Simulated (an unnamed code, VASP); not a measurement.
# SnO2: VASP beside the unnamed code, part 3 of 3

One calculation is typed for both programs; each brings its own data sets. How far apart do they land? The cell is taken from a series of runs on this material, whose earlier steps may have relaxed, scaled, displaced or heated it; both programs get it as it stands.

VASP 6.6.1 and the unnamed code.

So far: unnamed code: zone-centre phonons, PBE, pair 1; VASP: zone-centre phonons, PBE, pair 1; Comparison; the unnamed code: zone-centre phonons, PBE, pair 2; VASP: zone-centre phonons, PBE, pair 2; Differences.

### Step 8. VASP: zone-centre phonons, PBE, pair 3

Level of this step: PBE; plane waves and PAW (Sn_d, O) (VASP).

Second derivatives magnify differences that forces hide, and they need a tight electronic threshold.

INCAR reads:

```
SYSTEM = SnO2
PREC = Accurate
ENCUT = 600
EDIFF = 1E-08
NELM = 120
ISMEAR = 0
SIGMA = 0.01
LREAL = .FALSE.
ALGO = Normal
GGA = PE
NBANDS = 19
LORBIT = 11
LWAVE = .FALSE.
LCHARG = .FALSE.
ISIF = 2
IBRION = 8
LASPH = .TRUE.
GGA_COMPAT = .FALSE.
EFERMI = MIDGAP
NELMDL = -8
KPAR = 2
```

POSCAR reads:

```
SnO2
1.0
    3.2564973223      0.0000000000      0.0000000000
   -1.6282486611      2.6859137224      0.0000000000
    0.0000000000      0.0000000000     28.7000000000
Sn O
1 2
Direct
    0.3320673726      0.6641347452      0.3484320557
    0.6672996471      0.3345992942      0.3911249298
    0.6672996471      0.3345992942      0.3057391817
```

KPOINTS reads:

```
Automatic mesh
0
Gamma
12 12 1
0 0 0
```

PAW data sets: Sn_d and O (PBE family, release 64).

The run is started by

```
$ mpirun -np 2 vasp_std
```

Numbers of over 12 decimals in the logs are rounded to 6 here.

The log of the run:

```text
[... set-up lines as in an earlier step ...]
 entering main loop
       N       E                     dE             d eps       ncg     rms          rms(c)
DAV:   1     0.246277443216E+03    0.24628E+03   -0.12305E+04  1842   0.124E+03
DAV:   2     0.170801840816E+02   -0.22920E+03   -0.22075E+03  2279   0.281E+02
DAV:   3    -0.184984625033E+02   -0.35579E+02   -0.35262E+02  1895   0.132E+02
DAV:   4    -0.196641769372E+02   -0.11657E+01   -0.11646E+01  2294   0.290E+01
[...]
DAV:  26    -0.166511552147E+02   -0.40547E-07   -0.23504E-10  1792   0.177E-04    0.113E-05
DAV:  27    -0.166511552475E+02   -0.32799E-07   -0.34097E-11  1622   0.849E-05    0.674E-06
DAV:  28    -0.166511552550E+02   -0.74942E-08    0.85856E-11  1600   0.642E-05
   1 F= -.16651155E+02 E0= -.16651155E+02  d E =-.138988E-98
 Linear response reoptimize wavefunctions to high precision
DAV:   1    -0.166511552597E+02   -0.47689E-08    0.10901E-10  1572   0.443E-05
DAV:   2    -0.166511552597E+02   -0.54570E-11    0.11890E-10  1334   0.172E-05
 Linear response DOF=           6
 Linear response progress:
[...]
RMM:  11    -0.357727742108E+00    0.13528E-06   -0.22295E-08  3335   0.306E-04    0.198E-05
RMM:  12    -0.357727852356E+00   -0.11025E-06   -0.37804E-08  3536   0.145E-04    0.103E-05
RMM:  13    -0.357727845711E+00    0.66444E-08   -0.10347E-09  3224   0.754E-05    0.190E-06
 first order change of Fermi-energy   0.70029E-01
 force on displaced ion       2 direction 2 :  -0.000  -1.896  -0.559
 Linear response progress:
  Degree of freedom:   6/  6
       N       E                     dE             d eps       ncg     rms          rms(c)
RMM:   1    -0.409484631580E+00   -0.40948E+00    0.22098E-01  3280   0.392E+00
RMM:   2    -0.398566352084E+00    0.10918E-01   -0.12690E-02  2882   0.807E-01    0.206E-01
RMM:   3    -0.399006122170E+00   -0.43977E-03   -0.23627E-03  2978   0.328E-01    0.878E-02
RMM:   4    -0.399354572929E+00   -0.34845E-03   -0.27071E-04  2982   0.128E-01    0.800E-02
[...]
RMM:  18    -0.399723822677E+00    0.68188E-07   -0.59742E-08  3303   0.964E-05    0.356E-06
RMM:  19    -0.399723802827E+00    0.19850E-07    0.66960E-08  3424   0.526E-05    0.946E-07
RMM:  20    -0.399723798660E+00    0.41670E-08   -0.98750E-09  3238   0.438E-05    0.601E-07
 first order change of Fermi-energy  -0.84031E+00
 force on displaced ion       2 direction 3 :  -0.000  -0.565 -16.308
 Linear response finished
```

OUTCAR, selected parts (step 8):

```text
  Total       -3.4988177     -1.0639447      0.0706674     -0.0000000      0.0000000      0.0000000
  in kB      -22.3309506     -6.7905498      0.4510295     -0.0000000      0.0000000      0.0000000
  external PRESSURE =      -9.5568236 kB  Pullay stress =       0.0000000 kB

 POSITION                                       TOTAL-FORCE (eV/Angst)
 -----------------------------------------------------------------------------------
      0.00000      1.78381     10.00000        -0.000000     -0.018522      0.000000
      1.62825      0.89870     11.22529         0.000000      0.009261      0.060613
      1.62825      0.89870      8.77471         0.000000      0.009261     -0.060613
 -----------------------------------------------------------------------------------
    total drift:                               -0.000000      0.000242     -0.000061

[... 1 part as in an earlier step ...]

[... 1 further part left out ...]
```

### Step 9. The unnamed code: zone-centre phonons, PBE, pair 3

The same cell, functional and mesh now go to the unnamed code, which takes its cutoff from its data sets.

The cell is taken from a series of runs on this material, whose earlier steps may have relaxed, scaled, displaced or heated it; both programs get it as it stands.

input.yaml reads:

```yaml
crystal:
  lattice:
    - [3.2564973223, 0.0, 0.0]
    - [-1.6282486611, 2.6859137224, 0.0]
    - [0.0, 0.0, 28.7]
  atoms:
    - { symbol: Sn, position: [0.3320673726, 0.6641347452, 0.3484320557] }
    - { symbol: O, position: [0.6672996471, 0.3345992942, 0.3911249298] }
    - { symbol: O, position: [0.6672996471, 0.3345992942, 0.3057391817] }
  periodic: [true, true, false]
kpoints:
  mp_grid: { grid: [12, 12, 1] }
hamiltonian:
  xc: pbe
  pseudopotentials: { kind: paw, paw: { folder: soft_1 } }
scf:
  occupations: { method: fixed }
output:
  eigenvalues: true
phonons:
  method: dfpt
```

The run is started by

```
$ dft run input.yaml --threads 4 --pin off --max-ram 16384MiB --backend cpu --events-out ev --progress --plain --runs-dir out
```

The log of the run:

```text
[...]
Crystal: 3 atoms, lattice volume = 251.029 Å³
Basis set: ecut = 420 eV, 4943 PW (Γ), exchange–correlation on 48×48×384 points (8 copies of the dense FFT grid, shifted against one another)
Bands: 17, of which v1, the nominal top of the filled ones, is band 13 counted from 1 (12 counted from 0)
Symmetry: 4 space group operations
[...]
k-point 2: bands = [... 9 lower, -10.2786, -9.9699, -9.3346, -8.7244, -6.8308, -1.9642, -0.3585, 0.1738]
  k-point 42: bands = [... 9 lower, -11.4186, -11.3298, -9.8771, -8.3513, -4.7047, -2.9783, 0.8338, 0.8681]
[...]
ASR residual: 1.299e-4 → 0.000e0 eV/Å²; symmetrization residual: 1.458e-5 eV/Å²
[...]
ASR residual per site (eV/Å²): 1.30e-4 2.34e-5 2.36e-5
  Γ frequencies (cm⁻¹): -193.21 -121.97 0.00 0.00 0.00 276.35 306.03 477.70 612.89
[...]
[key lines of the parts left out:]
SCF converged after 10 iterations
Free energy (F): -7157.062246 eV
Fermi energy:    -8.279068 eV
```

Run time: 50 s. Hardware: 4 threads of Arm Neoverse V1, shared host; peak memory 0.98 GiB.

### Step 10. Comparison

Compared:

| quantity | unnamed code | VASP | difference |
| --- | --- | --- | --- |
| optical mode 1 (imaginary, printed as negative) (cm⁻¹) | -193.2 | -186.4 | -6.8 |
| optical mode 2 (imaginary, printed as negative) (cm⁻¹) | -122.0 | -112.0 | -9.9 |
| optical mode 3 (cm⁻¹) | 276.4 | 282.0 | -2.00 % |
| optical mode 4 (cm⁻¹) | 306.0 | 311.0 | -1.61 % |
| optical mode 5 (cm⁻¹) | 477.7 | 476.5 | +0.25 % |
| optical mode 6 (cm⁻¹) | 612.9 | 613.4 | -0.08 % |

Modes are paired by rising frequency, not by their patterns, so a pair may set unlike modes beside each other; they are those without the splitting of longitudinal modes. Where the cell holds vacuum, a pressure given here is an average over it and none of the material.

### Step 11. What came out

```yaml
r_m_s_difference_of_the_optical_zone_centre_modes_each_program_s_sorted_by_frequency_zone_centre_phonons_pbe_pair_1: 6.9 cm⁻¹
difference_in_optical_mode_3_zone_centre_phonons_pbe_pair_1: -1.9 %
r_m_s_difference_of_the_optical_zone_centre_modes_each_program_s_sorted_by_frequency_zone_centre_phonons_pbe_pair_2: 7.2 cm⁻¹
difference_in_optical_mode_3_zone_centre_phonons_pbe_pair_2: -1.9 %
r_m_s_difference_of_the_optical_zone_centre_modes_each_program_s_sorted_by_frequency_zone_centre_phonons_pbe_pair_3: 5.8 cm⁻¹
difference_in_optical_mode_3_zone_centre_phonons_pbe_pair_3: -2.0 %
```

In words: The r.m.s. difference of the optical zone-centre modes, each program's sorted by frequency is 6.9 cm⁻¹ (zone-centre phonons, PBE, pair 1). Among the rows given in per cent, the largest difference of the zone-centre phonons, PBE, pair 1 pair is in optical mode 3, -1.9 %. What causes the difference of the zone-centre phonons, PBE, pair 1 pair stays open here. Among the rows given in per cent, the largest difference of the zone-centre phonons, PBE, pair 2 pair is in optical mode 3, -1.9 %. What causes the difference of the zone-centre phonons, PBE, pair 2 pair stays open here. Among the rows given in per cent, the largest difference of the zone-centre phonons, PBE, pair 3 pair is in optical mode 3, -2.0 %. Such differences can come from data sets, numerical settings and the points named under the comparisons, not from the functional's error against experiment.

[Lines on the potential files, build, host, timing and source positions are cut from VASP's logs without a mark.]

[Logs are printed without paths, hosts, clocks, repeated set-up lines and the standing remarks that a program may print on its own settings, such as how far it seeks lower states.]

[Hosts, paths, dates, database ids (printed as entryN), source tags and the programs' standing remarks are cut or masked in the printed files.]

[VASP runs that did not converge can be left out without a line of their own.]
